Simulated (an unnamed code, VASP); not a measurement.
# Ti (Ti(0001)) in two plane-wave programs

Wanted: the spread between two codes on one cell, functional and k mesh. The cell is taken from a series of runs on this material, whose earlier steps may have relaxed, scaled, displaced or heated it; both programs get it as it stands.

Method: plane waves, with VASP 6.6.1 beside it; single point at LDA, single point at PBEsol and single point at RPBE, in the unnamed code.

### 1. Starting point

The cell holds 7 atoms: 7 Ti. Its edges and angles: a = 2.950 Å, b = 2.950 Å, c = 32.054 Å, α = 90.0°, β = 90.0°, γ = 60.0°. Vacuum lies along c.

Coordinates:

```xyz
7
Lattice="2.9500 0.0000 0.0000 1.4750 2.5548 0.0000 0.0000 0.0000 32.0538" Properties=species:S:1:pos:R:3
Ti    0.0000    0.0000    9.0000
Ti    2.9500    1.7032   11.3423
Ti    0.0000    0.0000   13.6846
Ti    2.9500    1.7032   16.0269
Ti    0.0000    0.0000   18.3692
Ti    2.9500    1.7032   20.7115
Ti    0.0000    0.0000   23.0538
```

### 2. VASP: single point, LDA

With cell and atoms fixed, the geometry can't cause a difference; cores, projectors, grids and the points listed under the comparison can.

Lines of VASP's logs that name or quote its potential files are left out.

File INCAR:

```
SYSTEM = Ti
PREC = Accurate
ENCUT = 400
EDIFF = 1E-06
NELM = 120
ISMEAR = -1
SIGMA = 0.1
LREAL = .FALSE.
ALGO = Normal
GGA = PW92
NBANDS = 52
LASPH = .TRUE.
LORBIT = 11
LWAVE = .FALSE.
LCHARG = .FALSE.
ISIF = 2
LDIPOL = .TRUE.
IDIPOL = 3
DIPOL = 0.5 0.5 0.5
LVHAR = .TRUE.
GGA_COMPAT = .FALSE.
NELMDL = -8
KPAR = 2
```

File POSCAR:

```
Ti
1.0
    2.9500000000      0.0000000000      0.0000000000
    1.4750000000      2.5547749412      0.0000000000
    0.0000000000      0.0000000000     32.0538000000
Ti
7
Direct
    0.0000000000      0.0000000000      0.2807779421
    0.6666666667      0.6666666667      0.3538519614
    0.0000000000      0.0000000000      0.4269259807
    0.6666666667      0.6666666667      0.5000000000
    0.0000000000      0.0000000000      0.5730740193
    0.6666666667      0.6666666667      0.6461480386
    0.0000000000      0.0000000000      0.7192220579
```

File KPOINTS:

```
Automatic mesh
0
Gamma
16 16 1
0 0 0
```

Potentials, in the order of the species: Ti_sv (LDA family, release 64).

Run with:

```sh
mpirun -np 2 vasp_std
```

Numbers of over 12 decimals in the logs are rounded to 6 here.

The program printed:

```text
[banner, memory and clock lines left out]
running    2 mpi-ranks, on    1 nodes
 distrk:  each k-point on    1 cores,    2 groups
 distr:  one band on    1 cores,    1 groups

 POSCAR found type information on POSCAR Ti
 POSCAR found :  1 types and       7 ions
|                                                                             |
|               ----> ADVICE to this user running VASP <----                  |
|                                                                             |
|     You enforced a specific xc type in the INCAR file but a different       |
|     [... a line on the potential file left out ...]
|     I HOPE YOU KNOW WHAT YOU ARE DOING!                                     |
|                                                                             |

 LDA part: xc-table for (Slater(with rela. corr.)+PW92), standard interpolation
 POSCAR, INCAR and KPOINTS ok, starting setup
 FFT: planning ... GRIDC
 FFT: planning ... GRID_SOFT
 FFT: planning ... GRID
 WAVECAR not read
 entering main loop
       N       E                     dE             d eps       ncg     rms          rms(c)
DAV:   1     0.100693864923E+04    0.10069E+04   -0.41196E+04  3488   0.149E+03
DAV:   2     0.802760878052E+02   -0.92666E+03   -0.91049E+03  3216   0.510E+02
DAV:   3    -0.398737899178E+02   -0.12015E+03   -0.11669E+03  5008   0.161E+02
DAV:   4    -0.642282524029E+02   -0.24354E+02   -0.24088E+02  4720   0.578E+01
DAV:   5    -0.668271663875E+02   -0.25989E+01   -0.25926E+01  4968   0.168E+01
DAV:   6    -0.669010116537E+02   -0.73845E-01   -0.73678E-01  4736   0.360E+00
DAV:   7    -0.669057412598E+02   -0.47296E-02   -0.47245E-02  5016   0.660E-01
DAV:   8    -0.669058247742E+02   -0.83514E-04   -0.83267E-04  4556   0.102E-01    0.216E+01
DAV:   9    -0.154915684228E+03   -0.88010E+02   -0.63911E+02  5228   0.987E+01    0.587E+01
DAV:  10    -0.500765593867E+02    0.10484E+03   -0.53956E+02  4768   0.585E+01    0.122E+01
DAV:  11    -0.583467282319E+02   -0.82702E+01   -0.12984E+02  4604   0.353E+01    0.989E+00
DAV:  12    -0.579117851721E+02    0.43494E+00   -0.15711E+01  4396   0.146E+01    0.629E+00
DAV:  13    -0.578920789623E+02    0.19706E-01   -0.21181E+00  4728   0.845E+00    0.599E+00
DAV:  14    -0.576257785602E+02    0.26630E+00   -0.82598E-01  4552   0.537E+00    0.490E+00
[...]
DAV:  28    -0.573163089788E+02   -0.17442E-04   -0.84767E-06  3152   0.184E-02    0.240E-03
DAV:  29    -0.573163167430E+02   -0.77641E-05   -0.15620E-06  2168   0.884E-03    0.187E-03
DAV:  30    -0.573163232122E+02   -0.64693E-05   -0.15269E-06  2184   0.757E-03    0.254E-03
DAV:  31    -0.573163247110E+02   -0.14987E-05   -0.81997E-07  1972   0.521E-03    0.113E-03
DAV:  32    -0.573163275111E+02   -0.28001E-05   -0.44552E-07  1936   0.224E-03    0.916E-04
DAV:  33    -0.573163298876E+02   -0.23765E-05   -0.41097E-07  1868   0.373E-03    0.878E-04
DAV:  34    -0.573163310108E+02   -0.11232E-05   -0.25718E-07  1820   0.168E-03    0.617E-04
DAV:  35    -0.573163315525E+02   -0.54164E-06   -0.19939E-07  1812   0.105E-03
   1 F= -.57316332E+02 E0= -.57116966E+02  d E =-.398732E+00
```

OUTCAR, selected parts (step 2):

```text
ion  position               nearest neighbor table
   1  0.000  0.000  0.281-   2 2.90   2 2.90   2 2.90
   2  0.667  0.667  0.354-   1 2.90   3 2.90   1 2.90   3 2.90   1 2.90   3 2.90
   3  0.000  0.000  0.427-   2 2.90   4 2.90   2 2.90   4 2.90   2 2.90   4 2.90
   4  0.667  0.667  0.500-   3 2.90   5 2.90   3 2.90   5 2.90   3 2.90   5 2.90
   5  0.000  0.000  0.573-   4 2.90   6 2.90   4 2.90   6 2.90   4 2.90   6 2.90
   6  0.667  0.667  0.646-   7 2.90   5 2.90   7 2.90   5 2.90   7 2.90   5 2.90
   7  0.000  0.000  0.719-   6 2.90   6 2.90   6 2.90

  LATTYP: Found a hexagonal cell.
 ALAT       =     2.9500000000
 C/A-ratio  =    10.8656949151

 Subroutine GETGRP returns: Found 12 space group operations
 (whereof 12 operations were pure point group operations)

The static configuration has the point symmetry D_3h.

 Found     30 irreducible k-points:

   k-points           NKPTS =     30   k-points in BZ     NKDIM =     30   number of bands    NBANDS=     52

   dimension x,y,z NGX =    20 NGY =   20 NGZ =  210
   dimension x,y,z NGXF=    40 NGYF=   40 NGZF=  420

   ENCUT  =  400.0 eV  29.40 Ry    5.42 a.u.   4.81  4.81 52.27*2*pi/ulx,y,z

   NELECT =      84.0000    total number of electrons

 k-points in reciprocal lattice and weights: Automatic mesh
   0.00000000  0.00000000  0.00000000       0.004
   0.06250000  0.00000000  0.00000000       0.023
   0.12500000  0.00000000  0.00000000       0.023
   0.18750000  0.00000000  0.00000000       0.023
   0.25000000  0.00000000  0.00000000       0.023
   0.31250000 -0.00000000  0.00000000       0.023
   0.37500000  0.00000000  0.00000000       0.023
   0.43750000  0.00000000  0.00000000       0.023
   0.50000000  0.00000000  0.00000000       0.012
[...]
-0.37500000  0.25000000  0.00000000       0.023
  -0.37500000  0.31250000  0.00000000       0.023

 dipolmoment           0.000000      0.000000     -0.000000 electrons x Angstroem

 average (electrostatic) potential at core
       1 -78.9527       2 -78.7618       3 -78.7593       4 -78.7894       5 -78.7593
       6 -78.7618       7 -78.9527

 E-fermi :   1.9108

 k-point     1 :       0.0000    0.0000    0.0000
  band No.  band energies     occupation
    ...
     33      -1.5321      2.00000
     34      -0.9877      2.00000
     35      -0.7386      2.00000
     36       1.7853      1.55634
     37       1.8311      1.37892
     38       2.0698      0.33883
     39       2.1927      0.11262
     40       2.3856      0.01720
     41       2.5160      0.00470
     42       2.5449      0.00352
    ...

 k-point     2 :       0.0625    0.0000    0.0000
  band No.  band energies     occupation
    ...
     34      -0.8923      2.00000
     35      -0.6485      2.00000
     36       1.7520      1.66074
     37       1.8238      1.40954
     38       1.9545      0.78518
     39       2.1375      0.18793
     40       2.2590      0.05966
     41       2.4084      0.01372
     42       2.4526      0.00884
     43       2.4775      0.00689
    ...

 k-point     3 :       0.1250    0.0000    0.0000
  band No.  band energies     occupation
    ...
     35      -0.3965      2.00000
     36       1.5956      1.91800
     37       1.6346      1.88122
     38       1.8196      1.42691
     39       1.9049      1.02969
     40       2.0512      0.39445
     41       2.1411      0.18189
     42       2.2102      0.09547
     43       2.2471      0.06699
     44       2.3250      0.03131
    ...

  Total       -9.4989433     -9.4989433     -9.1422455      0.0000000      0.0000000     -0.0000000
  in kB      -62.9987151    -62.9987151    -60.6330305      0.0000000      0.0000000     -0.0000000
  external PRESSURE =     -62.2101536 kB  Pullay stress =       0.0000000 kB

  energy-cutoff  :      400.00
  volume of cell :      241.58
      direct lattice vectors                 reciprocal lattice vectors
     2.950000000  0.000000000  0.000000000     0.338983051 -0.195711956  0.000000000
     1.475000000  2.554774941  0.000000000     0.000000000  0.391423911  0.000000000
     0.000000000  0.000000000 32.053800000     0.000000000  0.000000000  0.031197549

 POSITION                                       TOTAL-FORCE (eV/Angst)
 -----------------------------------------------------------------------------------
      0.00000      0.00000      9.00000        -0.000000      0.000000      0.948794
      2.95000      1.70318     11.34230         0.000000      0.000000     -0.544148
      0.00000      0.00000     13.68460        -0.000000      0.000000      0.067844
      2.95000      1.70318     16.02690        -0.000000     -0.000000      0.000000
      0.00000      0.00000     18.36920        -0.000000      0.000000     -0.067844
      2.95000      1.70318     20.71150         0.000000      0.000000      0.544148
      0.00000      0.00000     23.05380        -0.000000      0.000000     -0.948794
 -----------------------------------------------------------------------------------
    total drift:                               -0.000002     -0.000001     -0.000000

  FREE ENERGIE OF THE ION-ELECTRON SYSTEM (eV)
  ---------------------------------------------------
  free  energy   TOTEN  =       -57.3163315525 eV

  energy  without entropy=      -56.9175994784  energy(sigma->0) =      -57.11696552

 vacuum level on the upper side and lower side of the slab         6.501         6.501

 total charge
# of ion       s       p       d       tot
------------------------------------------
    1        2.248   6.057   1.903  10.209
    2        2.245   6.115   1.894  10.254
    3        2.247   6.113   1.902  10.261
    4        2.247   6.112   1.902  10.260
    5        2.247   6.113   1.902  10.261
    6        2.245   6.115   1.894  10.254
    7        2.248   6.057   1.903  10.209
--------------------------------------------------
tot         15.726  42.682  13.300  71.708

[... 3 further parts left out ...]
```

### 3. The unnamed code: single point, LDA

The unnamed code runs on its default PAW (the set named soft_2) files.

The same cell, functional (in two slightly different forms), mesh and smearing now go to the unnamed code, which takes its cutoff from its data sets.

File input.yaml:

```yaml
crystal:
  lattice:
    - [2.95, 0.0, 0.0]
    - [1.475, 2.5547749412, 0.0]
    - [0.0, 0.0, 32.0538]
  atoms:
    - { symbol: Ti, position: [0.0, 0.0, 0.2807779421] }
    - { symbol: Ti, position: [0.6666666667, 0.6666666667, 0.3538519614] }
    - { symbol: Ti, position: [0.0, 0.0, 0.4269259807] }
    - { symbol: Ti, position: [0.6666666667, 0.6666666667, 0.5] }
    - { symbol: Ti, position: [0.0, 0.0, 0.5730740193] }
    - { symbol: Ti, position: [0.6666666667, 0.6666666667, 0.6461480386] }
    - { symbol: Ti, position: [0.0, 0.0, 0.7192220579] }
kpoints:
  mp_grid: { grid: [16, 16, 1] }
hamiltonian:
  xc: lda
scf:
  occupations: { method: fermi_dirac, width: 0.1 }
  convergence: { dr2_threshold: 1.0e-09 }
efield:
  axis: 3
  dipole_correction: true
  ramp_position: 0.97
  ramp_width: 0.06
output:
  write_potential: true
  write_density: true
  volumetric_format: npy
```

Run with:

```sh
dft run input.yaml --threads 2 --pin off --max-ram 3072MiB --backend cpu --events-out ev --progress --plain --runs-dir out
```

The program printed:

```text
Engine: dft, aarch64-unknown-linux-gnu
Pseudopotentials: kind: paw
Pseudopotential: Ti, paw, valence charge 12, recommended cutoff 420 eV (normal), Ti.paw
Functional definition: SPW92
  exchange = slater_x
  correlation = pw_c
Crystal: 7 atoms, lattice volume = 241.576 Å³
Basis set: ecut = 420 eV, 4655 PW (Γ)
Bands: 51, of which v1, the nominal top of the filled ones, is band 42 counted from 1 (41 counted from 0)
Symmetry: 6 space group operations
k-points: 30 of 256 (time reversal used)
Non-local potential: Ti, projectors of the file, l = 0: 3, l = 1: 2, l = 2: 3, l = 3: 1
PAW form: soft (Blöchl's): semilocal exchange-correlation on the pseudo side does not see the compensation charge
PAW frozen core: Ti, regenerated for the run's functional, and the local potential with it (the file was generated under x = pbe(κ = 0.804, μ = 0.219515), c = pbe(β = 0.066725))
PAW one-centre angular grid: Ti, 590 points (default); XC on 64 Gauss nodes
Initial density: superposition of atomic densities (neutral atoms: chi_scale 0, normalization atom), corrected by the library's trained network
Initial wavefunctions: pseudopotential atomic-orbital guess
Functional: x = slater, c = lda
SCF iter   1: F=—  HF=-17149.765560 eV  |F-HF|=—  |Δ(HF+E_count)|=         —  Δρ=1.25e-2  dr2=9.12e0  ethr=1.77e-3  p=0.000 e·Å  D=1.58e-13 V/Å  ΔV_dip=-0.00 eV  dr2_dipole=2.65e-6  V_vac-E_F(+/−)=4.45/4.45 eV  ⟨swp⟩=9.4  Hψ=7049  notcnv=0
efield: sawtooth ramp at fractional position 0.9700 (set: `efield.ramp_position`, or a place that a band, a saddle search or an elastic batch's reference lends), width 0.0600; the density the first Hamiltonian is built on has a dipole p = 0.000 e·Å; the dipole correction subtracts the counter field D = 1.58e-13 V/Å, which shifts the + side's vacuum level by -0.00 eV against the − side's; the planar-averaged density in the ramp window peaks in size at 4.8e-5 e/Å³
preconditioner: auto → LDOS  [metal: Δε(μ)=0.038 eV  Ē_g=2.181 eV  σ=0.100 eV  W_gap=0.09  n_scr=22 (ndim 8)  ℏωp=12.6 eV  f_vac=0.440  D(μ)=12.53/eV (n_scr^D=144)  β→1.0]
SCF iter   2: F=—  HF=-17149.699240 eV  |F-HF|=—  |Δ(HF+E_count)|=   6.63e-2  Δρ=2.73e-3  dr2=2.79e-2  ethr=1.77e-3  p=-0.000 e·Å  D=-1.99e-6 V/Å  ΔV_dip=0.00 eV  dr2_dipole=3.71e-7  V_vac-E_F(+/−)=4.59/4.59 eV  ⟨swp⟩=1.7  Hψ=1806  notcnv=0
SCF iter   3: F=—  HF=-17149.696435 eV  |F-HF|=—  |Δ(HF+E_count)|=   2.80e-3  Δρ=1.19e-3  dr2=7.68e-3  ethr=3.32e-5  p=-0.000 e·Å  D=-3.61e-7 V/Å  ΔV_dip=0.00 eV  dr2_dipole=6.57e-10  V_vac-E_F(+/−)=4.58/4.58 eV  ⟨swp⟩=3.5  Hψ=3629  notcnv=0
SCF iter   4: F=—  HF=-17149.695739 eV  |F-HF|=—  |Δ(HF+E_count)|=   6.96e-4  Δρ=1.86e-4  dr2=2.19e-4  ethr=9.14e-6  p=-0.000 e·Å  D=-6.60e-7 V/Å  ΔV_dip=0.00 eV  dr2_dipole=4.15e-9  V_vac-E_F(+/−)=4.59/4.59 eV  ⟨swp⟩=2.6  Hψ=2293  notcnv=0
SCF iter   5: F=—  HF=-17149.695760 eV  |F-HF|=—  |Δ(HF+E_count)|=   2.09e-5  Δρ=9.49e-5  dr2=2.16e-5  ethr=2.60e-7  p=-0.000 e·Å  D=-2.33e-7 V/Å  ΔV_dip=0.00 eV  dr2_dipole=2.77e-10  V_vac-E_F(+/−)=4.59/4.59 eV  ⟨swp⟩=2.4  Hψ=2218  notcnv=0
SCF iter   6: F=—  HF=-17149.695757 eV  |F-HF|=—  |Δ(HF+E_count)|=   3.19e-6  Δρ=2.84e-5  dr2=3.03e-6  ethr=2.57e-8  p=-0.000 e·Å  D=-8.24e-8 V/Å  ΔV_dip=0.00 eV  dr2_dipole=1.92e-13  V_vac-E_F(+/−)=4.59/4.59 eV  ⟨swp⟩=3.0  Hψ=3494  notcnv=0
SCF iter   7: F=—  HF=-17149.695903 eV  |F-HF|=—  |Δ(HF+E_count)|=   1.46e-4  Δρ=7.68e-6  dr2=1.80e-7  ethr=3.60e-9  p=-0.000 e·Å  D=-4.15e-8 V/Å  ΔV_dip=0.00 eV  dr2_dipole=2.54e-11  V_vac-E_F(+/−)=4.59/4.59 eV  ⟨swp⟩=2.4  Hψ=2264  notcnv=0
SCF iter   8: F=—  HF=-17149.695903 eV  |F-HF|=—  |Δ(HF+E_count)|=   1.34e-7  Δρ=2.51e-6  dr2=1.97e-8  ethr=2.14e-10  p=-0.000 e·Å  D=-1.62e-8 V/Å  ΔV_dip=0.00 eV  dr2_dipole=3.41e-12  V_vac-E_F(+/−)=4.59/4.59 eV  ⟨swp⟩=3.1  Hψ=2883  notcnv=0
SCF iter   9: F=—  HF=-17149.695903 eV  |F-HF|=—  |Δ(HF+E_count)|=   1.54e-8  Δρ=7.87e-7  dr2=2.67e-9  ethr=2.35e-11  p=-0.000 e·Å  D=-1.37e-8 V/Å  ΔV_dip=0.00 eV  dr2_dipole=1.40e-13  V_vac-E_F(+/−)=4.59/4.59 eV  ⟨swp⟩=3.2  Hψ=3476  notcnv=0
SCF iter  10: F=-17149.695903 eV  HF=-17149.695903 eV  |F-HF|=2.44e-10  |Δ(HF+E_count)|=   2.91e-9  Δρ=3.22e-7  dr2=4.77e-10  ethr=1.19e-12  p=-0.000 e·Å  D=-4.32e-9 V/Å  ΔV_dip=0.00 eV  dr2_dipole=4.66e-14  V_vac-E_F(+/−)=4.59/4.59 eV  ⟨swp⟩=5.0  Hψ=3341  notcnv=0
SCF 1 converged in 10 iterations: F = -17149.695903 eV  dr2 = 4.77e-10
  greatest PAW one-centre occupation: 0.999 electrons in one spin orbital (limit 2), on the Ti atom at site 2 (counted from 0), in its partial waves of l = 0
WARN: The output density's exchange-correlation potential varies sharply where the density is thin. Do not read a vacuum level from v_tot or v_xc, or from such a field of the output density. On a cell that repeats whose density bears no net charge and no dipole along the vacuum's axis use v_es (v_loc + v_h of the components); under efield.dipole_correction with no amplitude use v_es + v_field, which holds any externa [...]
SCF converged after 10 iterations
Free energy (F): -17149.695903 eV
Harris-Foulkes:  -17149.695903 eV  (|F-HF|=2.44e-10)
Internal energy: -17149.298598 eV  (E = F + TS)
E sigma→0 (E₀):  -17149.497250 eV
Entropy (-TS):   -0.397305 eV (-56.758 meV/atom)
Fermi energy:    4.408611 eV
Dipole field:    D = 0.000000 V/Å  (p = 0.000000 e·Å, saw-weighted, corrected)
Work function:   Φ+ = 4.5930 eV   Φ− = 4.5931 eV
Levels:          The Fermi level and band energies are counted from a zero that moves with the ramp; work functions are not
--- Per-component energies (eV) ---
  E_band       = -1833.574714
  E_kinetic    = 1898.092334
  E_local      = -115373.857712  (includes V_loc(G=0)·N_el)
  E_nonlocal   = 86.453626
  E_hartree    = 56800.530925
  E_xc         = -670.956057
  E_vxc        = -844.052067  (∫ρ·V_xc dr)
  E_paw        = -6992.665698  (= ΣΔE_a)
  E_vpaw       = -1201.279096  (= ΣTr[D̂ρ^β])
  E_aug_tail   = 0.000685  (compensation charges beyond the density's cutoff)
  E_efield     = 0.000000  (sawtooth field / dipole correction)
  E_vefield    = 0.000000  (∫n·V_field dr)
  E_ewald      = 47100.821647
  E_core_change = 2.281652  (= ΣΔE_core)
  E_smearing   = -0.397305  (= −TS)
  E_closure    = 0.000000  (closes the sum)
  Σ components = -17149.695903   (vs F -17149.695903, Δ=0.00e0)
--- Band table (eV; the first three rows and the last of 30) ---
  k-point 0: bands = [... 38 lower, 4.6917, 4.8761, 5.0176, 5.0469, 5.0469, 5.0681, 5.0681, 5.1353, ... 5 higher]
  k-point 1: bands = [... 38 lower, 4.6336, 4.7554, 4.9031, 4.9544, 4.9742, 5.0060, 5.0495, 5.1070, ... 5 higher]
  k-point 2: bands = [... 38 lower, 4.3992, 4.5440, 4.6423, 4.7117, 4.7470, 4.8253, 4.9573, 5.1305, ... 5 higher]
  k-point 29: bands = [... 38 lower, 3.4304, 3.7540, 3.7801, 4.2188, 4.3048, 4.3838, 4.5140, 4.5304, ... 5 higher]
```

Elapsed: 63 s, on 2 threads of Arm Neoverse N1, shared host.

### 4. Comparison

Known differences besides the potentials themselves: the cutoff is 420 eV in the unnamed code and 400 eV in VASP; VASP's log shows a relativistic correction to its local exchange, the unnamed code's none. Total energies have different zeros and are not compared.

The two programs side by side:

| quantity | unnamed code | VASP | difference |
| --- | --- | --- | --- |
| work function, lower of the two faces (eV) | 4.59 | 4.59 | 0.00 |
| work function, higher of the two faces (eV) | 4.59 | 4.59 | 0.00 |

### 5. The unnamed code: single point, PBEsol

With cell and atoms fixed, the geometry can't cause a difference; cores, projectors, grids and the points listed under the comparison can.

The cell is taken from a series of runs on this material, whose earlier steps may have relaxed, scaled, displaced or heated it; both programs get it as it stands.

Edit input.yaml of step 3 so:

```diff
@@ -16,3 +16,3 @@
 hamiltonian:
-  xc: lda
+  xc: pbesol
 scf:
```

The program printed:

```text
[...]
Crystal: 7 atoms, lattice volume = 241.576 Å³
Basis set: ecut = 420 eV, 4655 PW (Γ)
Bands: 51, of which v1, the nominal top of the filled ones, is band 42 counted from 1 (41 counted from 0)
Symmetry: 6 space group operations
k-points: 30 of 256 (time reversal used)
[...]
k-point 0: bands = [... 38 lower, 4.8411, 4.9825, 5.1697, 5.2275, 5.2275, 5.2285, 5.2493, 5.2493, ... 5 higher]
  k-point 1: bands = [... 38 lower, 4.7630, 4.9006, 5.0093, 5.1310, 5.1319, 5.1822, 5.2212, 5.2876, ... 5 higher]
  k-point 2: bands = [... 38 lower, 4.5267, 4.6601, 4.8159, 4.8846, 4.9144, 4.9957, 5.1310, 5.3062, ... 5 higher]
  k-point 29: bands = [... 38 lower, 3.5724, 3.8988, 3.9325, 4.3499, 4.4481, 4.5298, 4.6670, 4.6869, ... 5 higher]
[key lines of the parts left out:]
SCF converged after 11 iterations
Free energy (F): -17315.173219 eV
Fermi energy:    4.561869 eV
Dipole field:    D = 0.000000 V/Å  (p = 0.000000 e·Å, saw-weighted, corrected)
Work function:   Φ+ = 4.4810 eV   Φ− = 4.4809 eV
```

Elapsed: 62 s, on 2 threads of Arm Neoverse N1, shared host.

(Part 1 of 2 ends here.)

[Lines on the potential files, build, host, timing and source positions are cut from VASP's logs without a mark.]

[Logs are printed without paths, hosts, clocks, repeated set-up lines and the standing remarks that a program may print on its own settings, such as how far it seeks lower states.]

[Hosts, paths, dates, database ids (printed as entryN), source tags and the programs' standing remarks are cut or masked in the printed files.]
